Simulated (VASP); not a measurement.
Data:

```yaml
crystal:
  lattice:
    - [4.13967, 0.00000, 0.00000]
    - [-2.06984, 3.58506, 0.00000]
    - [0.00000, 0.00000, 5.75169]
  atoms:
    - { symbol: Mn, position: [0.00000, 0.00000, 0.00000], spin: 3.8 }
    - { symbol: Mn, position: [0.00000, 0.00000, 0.50000], spin: 3.8 }
    - { symbol: Sb, position: [0.33333, 0.66667, 0.25000], spin: -0.2 }
    - { symbol: Sb, position: [0.66667, 0.33333, 0.75000], spin: -0.2 }
```

Calculation: r2SCAN meta-GGA, VASP's PBE PAW potentials (set 64) (plane waves; VASP). Numerical set-up: 400 eV cut-off, 10×10×6 Γ-centred mesh, tetrahedra with Blöchl corrections, potentials Mn_pv Sb.

Q: Give the spin-up energies of bands 12 to 25 at the high-symmetry points, in eV from the Fermi level.

A: 
| band | Γ | M | K | A | L | H |
|---|---|---|---|---|---|---|
| 12 | -4.29 | -4.28 | -4.02 | -4.12 | -4.06 | -4.86 |
| 13 | -3.89 | -3.52 | -4.02 | -3.98 | -3.87 | -3.93 |
| 14 | -3.89 | -3.37 | -3.76 | -3.98 | -3.87 | -3.93 |
| 15 | -3.56 | -3.37 | -3.33 | -3.53 | -3.41 | -3.52 |
| 16 | -3.56 | -3.31 | -3.33 | -3.53 | -3.41 | -3.52 |
| 17 | -2.87 | -3.10 | -2.97 | -3.53 | -3.23 | -3.31 |
| 18 | -2.87 | -3.02 | -2.97 | -3.53 | -3.23 | -3.31 |
| 19 | -1.49 | -2.88 | -2.84 | -0.86 | -3.18 | -2.63 |
| 20 | 0.37 | -2.85 | -2.38 | -0.86 | -3.18 | -2.63 |
| 21 | 0.37 | -2.50 | -1.17 | 1.50 | -0.27 | -2.54 |
| 22 | 1.98 | -1.57 | -1.17 | 1.50 | -0.27 | -2.54 |
| 23 | 1.98 | 0.20 | -0.31 | 1.50 | 0.92 | 2.94 |
| 24 | 2.77 | 2.91 | -0.31 | 1.50 | 0.92 | 2.94 |
| 25 | 3.13 | 3.38 | 1.90 | 4.59 | 4.03 | 5.73 |

Q: Give the spin-down energies of bands 12 to 25 at the high-symmetry points, in eV from the Fermi level.

A: 
```
band      Γ      M      K      A      L      H
----  -----  -----  -----  -----  -----  -----
12    -0.67  -2.56  -2.64  -1.76  -2.30  -4.55
13     0.30  -2.53  -2.64  -1.76  -1.75  -1.29
14     0.30  -2.15  -2.50  -1.76  -1.75  -1.29
15     0.46  -0.81   0.26   1.08   0.72   0.96
16     0.46   1.11   1.15   1.08   0.72   0.96
17     0.77   1.29   1.24   1.08   1.48   1.31
18     0.77   1.38   1.24   1.08   1.48   1.31
19     2.15   1.43   1.79   1.15   1.51   1.63
20     2.15   2.08   1.79   1.15   1.51   1.63
21     2.38   2.26   2.28   3.36   2.40   2.07
22     3.27   2.40   2.28   3.36   2.40   2.07
23     3.36   3.66   2.80   3.36   3.35   4.50
24     4.35   4.75   2.80   3.36   3.35   4.50
25     4.35   4.87   4.51   5.80   4.98   6.56
```

It has no gap at this level: it comes out as a metal or semimetal.

The structure was generated: MnSb was put into the NiAs type type (P6_3/mmc), which need not be its known phase. It was relaxed first, which changed the volume by -18 %.
